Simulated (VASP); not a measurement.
# Settings for C: phonon dispersion from a supercell

C, P6_3/mmc (no. 194), 4 atoms in the cell. PBE with D3(BJ), phonon dispersion from a supercell; PAW potentials C (PBE set). VASP 6.6.1.

Wanted: frequencies at the zone-boundary points of the path within 3 %; vibrational free energy at 300 K within 0.001 eV/atom.

Geometry: relaxed with this functional.

POSCAR of the starting run:
```
C
 1.0000000000000000
     4.9296391842722302    0.0000000000000000    0.0000000000000000
    -2.4648195921361151    4.2691927650438144    0.0000000000000000
     0.0000000000000000    0.0000000000000000    6.6855180771438709
 C
  16
Direct
  0.0000000000000000  0.0000000000000000  0.2500000000000000
  0.0000000000000000  0.4999999999999999  0.2500000000000000
  0.4999999999999999  0.0000000000000000  0.2500000000000000
  0.4999999999999999  0.4999999999999999  0.2500000000000000
  0.0000000000000000  0.0000000000000000  0.7500000000000000
  0.0000000000000000  0.4999999999999999  0.7500000000000000
  0.4999999999999999  0.0000000000000000  0.7500000000000000
  0.4999999999999999  0.4999999999999999  0.7500000000000000
  0.1666666666499985  0.3333333333500015  0.2500000000000000
  0.1666666666499984  0.8333333333500015  0.2500000000000000
  0.6666666666499985  0.3333333333500015  0.2500000000000000
  0.6666666666499985  0.8333333333500015  0.2500000000000000
  0.3333333333500015  0.1666666666499985  0.7500000000000000
  0.3333333333500014  0.6666666666499984  0.7500000000000000
  0.8333333333500014  0.1666666666499985  0.7500000000000000
  0.8333333333500014  0.6666666666499984  0.7500000000000000
```

The series start from Plane-wave cutoff (eV): 520; k mesh of the primitive cell: 17x17x6; Smearing width (eV): 0.2; SCF threshold (eV): 1e-7; Precision mode: Accurate; Projectors in real space: False; Displacements: NFREE 2; Supercell: 2x2x1. Each series keeps the choices made before it, and each single choice may use up half of a tolerance. Times cover all steps of a run.

## Plane-wave cutoff (eV)

| Plane-wave cutoff (eV) | Frequencies at the zone-boundary points of the path, largest deviation against the largest value | Vibrational free energy at 300 K (eV/atom) | Time (s) |
|---|---|---|---|
| 320 | 2.1 % | 0.1646 | 205 |
| 400 | 0.21 % | 0.1629 | 281 |
| 460 | 0.1 % | 0.1627 | 354 |
| 520 | 0.1 % | 0.1627 | 518 |
| 640 (reference) | 0 % | 0.1628 | 617 |

Chosen: 400, the loosest value from which every tighter one stays within half of the tolerance.

## k mesh of the primitive cell

| k mesh of the primitive cell | Frequencies at the zone-boundary points of the path, largest deviation against the largest value | Vibrational free energy at 300 K (eV/atom) | Time (s) |
|---|---|---|---|
| 4x4x2 | 3.4 % | 0.1628 | 26 |
| 5x5x2 | 20 % | 0.1577 | 32 |
| 7x7x3 | 1.4 % | 0.1628 | 49 |
| 9x9x3 | 0.85 % | 0.1633 | 59 |
| 12x12x4 | 1.8 % | 0.1622 | 113 |
| 17x17x6 (reference) | 0 % | 0.1629 | 281 |

Chosen: 17x17x6; the next looser run is off by more than half of the tolerance, so convergence isn't shown beyond this value.

## Smearing width (eV)

| Smearing width (eV) | Frequencies at the zone-boundary points of the path, largest deviation against the largest value | Vibrational free energy at 300 K (eV/atom) | Time (s) |
|---|---|---|---|
| 0.2 | 0 % | 0.1629 | 281 |
| 0.1 | 0.65 % | 0.1626 | 286 |
| 0.05 | 1.7 % | 0.1620 | 283 |
| 0.3 | 0.25 % | 0.1630 | 283 |

Chosen: 0.2; no other choice that stays within half of the tolerance saves 30 % of the time.

These runs use the 17 × 17 × 6 mesh.

## SCF threshold (eV)

| SCF threshold (eV) | Frequencies at the zone-boundary points of the path, largest deviation against the largest value | Vibrational free energy at 300 K (eV/atom) | Time (s) |
|---|---|---|---|
| 0.0001 | 4.5 % | 0.1643 | 167 |
| 1e-5 | 0.45 % | 0.1634 | 205 |
| 1e-6 | 0.14 % | 0.1628 | 248 |
| 1e-7 (reference) | 0 % | 0.1629 | 281 |

Chosen: 1e-6.

## Precision mode

| Precision mode | Frequencies at the zone-boundary points of the path, largest deviation against the largest value | Vibrational free energy at 300 K (eV/atom) | Time (s) |
|---|---|---|---|
| Accurate | 0 % | 0.1628 | 248 |
| Normal | 1.5 % | 0.1613 | 163 |
| Single | 0.68 % | 0.1633 | 235 |

Chosen: Accurate.

## Projectors in real space

| Projectors in real space | Frequencies at the zone-boundary points of the path, largest deviation against the largest value | Vibrational free energy at 300 K (eV/atom) | Time (s) |
|---|---|---|---|
| False | 0 % | 0.1628 | 248 |
| Auto | 0.17 % | 0.1630 | 440 |

Chosen: False.

## Displacements

| Displacements | Frequencies at the zone-boundary points of the path, largest deviation against the largest value | Vibrational free energy at 300 K (eV/atom) | Time (s) |
|---|---|---|---|
| NFREE 2 | 0 % | 0.1628 | 248 |
| NFREE 1 | 0.1 % | 0.1629 | 145 |

Chosen: NFREE 1, the fastest of those that stay within half of the tolerance.

## Supercell

| Supercell | Frequencies at the zone-boundary points of the path, largest deviation against the largest value | Vibrational free energy at 300 K (eV/atom) | Time (s) |
|---|---|---|---|
| 2x2x1 | 7.2 % | 0.1629 | 145 |
| 3x3x1 | 3.1 % | 0.1595 | 455 |
| 4x4x1 (reference) | 0 % | 0.1605 | 1386 |

Chosen: 4x4x1; the next looser run is off by more than half of the tolerance, so convergence isn't shown beyond this value.

A joint check of all choices isn't shown.

## The input

INCAR.step1:
```
SYSTEM = C
ALGO = Normal
EDIFF = 1E-6
ENCUT = 400
GGA = PE
IBRION = 6
ISIF = 2
ISMEAR = 1
IVDW = 12
KPAR = 2
LASPH = .TRUE.
LCHARG = .FALSE.
LPHON_DISPERSION = .TRUE.
LREAL = .FALSE.
LWAVE = .FALSE.
NELM = 120
NFREE = 1
NSW = 1
PHON_NWRITE = -2
POTIM = 0.015
PREC = Accurate
SIGMA = 0.2
```

INCAR.step2, as INCAR.step1 but for:
```
+ CHECKPOINT_FD = CONTINUE
+ PHON_DOS = 2
```

KPOINTS:
```
Automatic mesh
0
Gamma
  5 5 6
  0 0 0
```

QPOINTS.step1:
```
path GMKGALHA,LM,KH
8
line-mode
reciprocal
 0.0000000000  0.0000000000  0.0000000000  G
 0.5000000000  0.0000000000  0.0000000000  M

 0.5000000000  0.0000000000  0.0000000000  M
 0.3333333333  0.3333333333  0.0000000000  K

 0.3333333333  0.3333333333  0.0000000000  K
 0.0000000000  0.0000000000  0.0000000000  G

 0.0000000000  0.0000000000  0.0000000000  G
 0.0000000000  0.0000000000  0.5000000000  A

 0.0000000000  0.0000000000  0.5000000000  A
 0.5000000000  0.0000000000  0.5000000000  L

 0.5000000000  0.0000000000  0.5000000000  L
 0.3333333333  0.3333333333  0.5000000000  H

 0.3333333333  0.3333333333  0.5000000000  H
 0.0000000000  0.0000000000  0.5000000000  A

 0.5000000000  0.0000000000  0.5000000000  L
 0.5000000000  0.0000000000  0.0000000000  M

 0.3333333333  0.3333333333  0.0000000000  K
 0.3333333333  0.3333333333  0.5000000000  H
```

QPOINTS.step2:
```
q mesh
0
Gamma
  17 17 6
  0 0 0
```

POSCAR:
```
C
 1.0000000000000000
     9.8592783685444605    0.0000000000000000    0.0000000000000000
    -4.9296391842722302    8.5383855300876288    0.0000000000000000
     0.0000000000000000    0.0000000000000000    6.6855180771438709
 C
  64
Direct
  0.0000000000000000  0.0000000000000000  0.2500000000000000
  0.0000000000000000  0.2500000000000000  0.2500000000000000
  0.0000000000000000  0.4999999999999999  0.2500000000000000
 -0.0000000000000001  0.7499999999999999  0.2500000000000000
  0.2500000000000000  0.0000000000000000  0.2500000000000000
  0.2500000000000000  0.2500000000000000  0.2500000000000000
  0.2500000000000000  0.4999999999999999  0.2500000000000000
  0.2499999999999999  0.7499999999999999  0.2500000000000000
  0.4999999999999999  0.0000000000000000  0.2500000000000000
  0.4999999999999999  0.2500000000000000  0.2500000000000000
  0.4999999999999999  0.4999999999999999  0.2500000000000000
  0.4999999999999998  0.7499999999999999  0.2500000000000000
  0.7500000000000000  0.0000000000000000  0.2500000000000000
  0.7500000000000000  0.2500000000000000  0.2500000000000000
  0.7500000000000000  0.4999999999999999  0.2500000000000000
  0.7499999999999999  0.7499999999999999  0.2500000000000000
  0.0000000000000000  0.0000000000000000  0.7500000000000000
  0.0000000000000000  0.2500000000000000  0.7500000000000000
  0.0000000000000000  0.4999999999999999  0.7500000000000000
 -0.0000000000000001  0.7499999999999999  0.7500000000000000
  0.2500000000000000  0.0000000000000000  0.7500000000000000
  0.2500000000000000  0.2500000000000000  0.7500000000000000
  0.2500000000000000  0.4999999999999999  0.7500000000000000
  0.2499999999999999  0.7499999999999999  0.7500000000000000
  0.4999999999999999  0.0000000000000000  0.7500000000000000
  0.4999999999999999  0.2500000000000000  0.7500000000000000
  0.4999999999999999  0.4999999999999999  0.7500000000000000
  0.4999999999999998  0.7499999999999999  0.7500000000000000
  0.7500000000000000  0.0000000000000000  0.7500000000000000
  0.7500000000000000  0.2500000000000000  0.7500000000000000
  0.7500000000000000  0.4999999999999999  0.7500000000000000
  0.7499999999999999  0.7499999999999999  0.7500000000000000
  0.0833333333249992  0.1666666666750007  0.2500000000000000
  0.0833333333249992  0.4166666666750007  0.2500000000000000
  0.0833333333249992  0.6666666666750007  0.2500000000000000
  0.0833333333249992  0.9166666666750006  0.2500000000000000
  0.3333333333249993  0.1666666666750007  0.2500000000000000
  0.3333333333249993  0.4166666666750007  0.2500000000000000
  0.3333333333249993  0.6666666666750007  0.2500000000000000
  0.3333333333249991  0.9166666666750006  0.2500000000000000
  0.5833333333249993  0.1666666666750007  0.2500000000000000
  0.5833333333249993  0.4166666666750007  0.2500000000000000
  0.5833333333249993  0.6666666666750007  0.2500000000000000
  0.5833333333249991  0.9166666666750006  0.2500000000000000
  0.8333333333249994  0.1666666666750007  0.2500000000000000
  0.8333333333249994  0.4166666666750007  0.2500000000000000
  0.8333333333249994  0.6666666666750007  0.2500000000000000
  0.8333333333249993  0.9166666666750006  0.2500000000000000
  0.1666666666750007  0.0833333333249992  0.7500000000000000
  0.1666666666750007  0.3333333333249992  0.7500000000000000
  0.1666666666750008  0.5833333333249993  0.7500000000000000
  0.1666666666750006  0.8333333333249991  0.7500000000000000
  0.4166666666750007  0.0833333333249992  0.7500000000000000
  0.4166666666750007  0.3333333333249992  0.7500000000000000
  0.4166666666750008  0.5833333333249993  0.7500000000000000
  0.4166666666750007  0.8333333333249991  0.7500000000000000
  0.6666666666750007  0.0833333333249992  0.7500000000000000
  0.6666666666750007  0.3333333333249992  0.7500000000000000
  0.6666666666750007  0.5833333333249993  0.7500000000000000
  0.6666666666750006  0.8333333333249991  0.7500000000000000
  0.9166666666750007  0.0833333333249992  0.7500000000000000
  0.9166666666750007  0.3333333333249992  0.7500000000000000
  0.9166666666750007  0.5833333333249993  0.7500000000000000
  0.9166666666750007  0.8333333333249991  0.7500000000000000
```

Commands (each step's output is kept before the next begins):
```
cat potpaw_PBE.64/C/POTCAR > POTCAR
cp INCAR.step1 INCAR
cp QPOINTS.step1 QPOINTS
mpirun -np 8 vasp_std > vasp.out
cp INCAR.step2 INCAR
cp QPOINTS.step2 QPOINTS
mpirun -np 8 vasp_std > vasp.out
```

Limits: smearing widths are judged against 0.2 eV, not against zero width; the cell was relaxed beforehand at a higher cutoff and on a dense mesh; whether these settings would do for relaxing it wasn't tried; k meshes are divided by the supercell and rounded up, and q points that don't fit into a supercell are interpolated.

The chosen input took VASP 6.6.1 1386 s on 8 cores (AMD EPYC 7R13 (Zen 3)), a shared host.

## An input that fails: a tiny displacement with a loose SCF threshold

It runs to its end, but against the unchanged starting input it is off by 22 % in the frequencies at the zone-boundary points of the path, 0.0150 eV/atom in the vibrational free energy at 300 K.

Changes against the starting input:
```
(all steps)
- EDIFF = 1e-07
- POTIM = 0.015
+ EDIFF = 0.01
+ POTIM = 0.002
```
